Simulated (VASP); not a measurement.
Level of theory: HSE06 screened hybrid, VASP's PBE PAW potentials (set 64) (plane waves; VASP).

VASP ran on this input.

INCAR:
```
! general
SYSTEM  =Zn36FO35
PREC    =Normal
ENCUT   =400
LREAL   =Auto   ! projection in real space or not
LASPH   =.True.
ISYM    =0
NELECT  =648.0

! electronic loop
EDIFF   =1E-5   ! SCF stop (eV)
NELM    =50
NELMIN  =4
ALGO    =Normal   ! blocked Davidson
LMAXMIX =4   ! l cut-off of mixed one-centre charges

! smearing
ISMEAR  =0
SIGMA   =0.05   ! width (eV)

! functional
GGA     =PE   ! PBE
LHFCALC =.True.
AEXX    =0.25
HFSCREEN=0.2   ! 1/Angstrom
PRECFOCK=Fast

! ions
ISIF    =0

! output
LWAVE   =.False.
LCHARG  =.False.
```

File POSCAR:
```
Zn36FO35
9.8517780
  0.9999999664   0.0000000000   0.0000000000
 -0.4999999832   0.8660252663   0.0000000000
  0.0000000000   0.0000000000   1.0754316557
Zn O F
36 35 1
Cartesian
  0.1650279313   0.0952841827   0.2673750072
 -0.0003901570   0.1923118411   0.0000508847
  0.1654004134   0.0956692703   0.8084708567
 -0.0015572267   0.1917031274   0.5394367473
 -0.0012316518   0.3839977605   0.2675760543
 -0.1666045000   0.4814244134   0.0004245948
 -0.0010068188   0.3841870753   0.8084740765
 -0.1665877229   0.4812666336   0.5382983437
 -0.1666456472   0.6735289658   0.2687745964
 -0.3330333713   0.7696352278   0.0003213733
 -0.1666427173   0.6735489046   0.8073831801
 -0.3332811333   0.7696549004   0.5382868320
  0.5015490194   0.0952535852   0.2676533919
  0.3333566681   0.1905950628   1.0745572005
  0.5011574669   0.0956826174   0.8083388034
  0.3329732677   0.1722871742   0.5442784502
  0.3336067894   0.3844464467   0.2474048028
  0.1652193915   0.4819463920   1.0748457450
  0.3331660104   0.3847248646   0.8088305162
  0.1495625786   0.4909792043   0.5442283670
  0.1669262615   0.6748758309   0.2675948629
 -0.0002178987   0.7696346655   0.0002089665
  0.1668144765   0.6748063950   0.8084756168
 -0.0000750454   0.7696696368   0.5383284308
  0.8332910671   0.0962154295   0.2685467658
  0.6669559138   0.1922166566   0.0003709020
  0.8332837282   0.0962098360   0.8076438473
  0.6676165974   0.1918240182   0.5394333165
  0.6679758826   0.3841149661   0.2680041396
  0.5014717350   0.4819125712   1.0744894895
  0.6680094106   0.3839632704   0.8087666849
  0.5175318341   0.4913888416   0.5454627125
  0.4998053838   0.6747786448   0.2677908680
  0.3332275401   0.7701991337   0.0003280664
  0.4998047460   0.6751971173   0.8088615094
  0.3332407069   0.7713986886   0.5393872248
  0.1652543019   0.0964739374   0.4715656735
 -0.0002172279   0.1923818433   0.2036317080
  0.1665113619   0.0960927867   1.0108987725
  0.0000752214   0.1925780697   0.7419068453
 -0.0000987089   0.3837882526   0.4716979300
 -0.1666428901   0.4813419580   0.2040038956
 -0.0000708871   0.3849150709   1.0109325886
 -0.1666596204   0.4810353559   0.7411459271
 -0.1666519111   0.6735875387   0.4728478039
 -0.3331870407   0.7694026719   0.2039490187
 -0.1666427707   0.6735254157   1.0104315640
 -0.3334221131   0.7697954521   0.7411554376
  0.5008091280   0.0965312234   0.4717849337
  0.3333244386   0.1911769541   0.2051304745
  0.5001808289   0.0960812574   1.0108080046
  0.3332553233   0.1927740127   0.7417958618
  0.1662460766   0.4812478257   0.2053310786
  0.3333032404   0.3847877320   1.0125959196
  0.1670173122   0.4809200788   0.7417636229
  0.1675215807   0.6741984850   0.4717027562
 -0.0001215862   0.7694352773   0.2038682191
  0.1666827126   0.6736013174   1.0109419062
  0.0000907252   0.7697968449   0.7411338205
  0.8330330711   0.0963250835   0.4721628562
  0.6667200723   0.1924562684   0.2038815714
  0.8332827397   0.0961956879   1.0105282389
  0.6664754147   0.1925543184   0.7419221589
  0.6666640765   0.3840555415   0.4720886644
  0.5007832377   0.4813926139   0.2050493137
  0.6669071800   0.3848013756   1.0110978158
  0.4996712487   0.4809523250   0.7428758398
  0.4990740985   0.6740836435   0.4719449029
  0.3333503617   0.7699016365   0.2038231247
  0.4999766486   0.6737485107   1.0111623139
  0.3332886985   0.7696301850   0.7418964464
  0.3336631213   0.3846874045   0.4730164957
```

### KPOINTS
```
Automatic
0
gamma
1 1 1
```

POTCAR, in this order: Zn O F (PBE.64 set). Program: vasp_gam. Read from the step before: WAVECAR.

The resulting files:

File OSZICAR:
```
       N       E                     dE             d eps       ncg     rms          rms(c)
DAV:   1    -0.408346800359E+03   -0.40835E+03   -0.23891E+01   940   0.433E+01    0.103E+01
DAV:   2    -0.408181575874E+03    0.16522E+00   -0.11813E+01   956   0.144E+01    0.350E+00
DAV:   3    -0.408212123172E+03   -0.30547E-01   -0.95867E-01  1008   0.438E+00    0.194E+00
DAV:   4    -0.408217222099E+03   -0.50989E-02   -0.15756E-01   872   0.974E-01    0.110E+00
DAV:   5    -0.408212624211E+03    0.45979E-02   -0.67252E-03   984   0.379E-01    0.658E-01
DAV:   6    -0.408210663695E+03    0.19605E-02   -0.14236E-03  1112   0.181E-01    0.394E-01
DAV:   7    -0.408210163630E+03    0.50006E-03   -0.11166E-03   888   0.878E-02    0.238E-01
DAV:   8    -0.408210000978E+03    0.16265E-03   -0.20309E-04   848   0.445E-02    0.138E-01
DAV:   9    -0.408209937939E+03    0.63039E-04   -0.41472E-05   768   0.463E-02    0.813E-02
DAV:  10    -0.408209918199E+03    0.19740E-04   -0.47333E-05   800   0.232E-02    0.483E-02
DAV:  11    -0.408209911102E+03    0.70968E-05   -0.15515E-05   528   0.137E-02
   1 F= -.40820991E+03 E0= -.40820991E+03  d E =-.269671E-16
```

### OUTCAR
```
------------------------ aborting loop because EDIFF is reached ----------------------------------------
  volume of cell :      890.55
      direct lattice vectors                 reciprocal lattice vectors
     9.851777669  0.000000000  0.000000000     0.101504524  0.058603671  0.000000000
    -4.925888834  8.531888666  0.000000000     0.000000000  0.117207343  0.000000000
     0.000000000  0.000000000 10.594913926     0.000000000  0.000000000  0.094384910
  FREE ENERGIE OF THE ION-ELECTRON SYSTEM (eV)
  ---------------------------------------------------
  free  energy   TOTEN  =      -408.2099111021 eV

  energy  without entropy=     -408.2099111021  energy(sigma->0) =     -408.20991110

  exchange ACFDT corr.  =         0.00000000  see jH, gK, PRB 81, 115126
```
(Selected blocks of OUTCAR.)

The cell is charged, with a uniform compensating background. The supercell is sampled at Γ alone, which is coarse: total energies, pressure and levels can be off, energies of defects by several tenths of an eV.

The cell is a supercell of wurtzite ZnO with one O atom replaced by F, charge +1. The cell's shape comes from a PBE relaxation. The run is not spin-polarised, so no state with unpaired spins was tried.
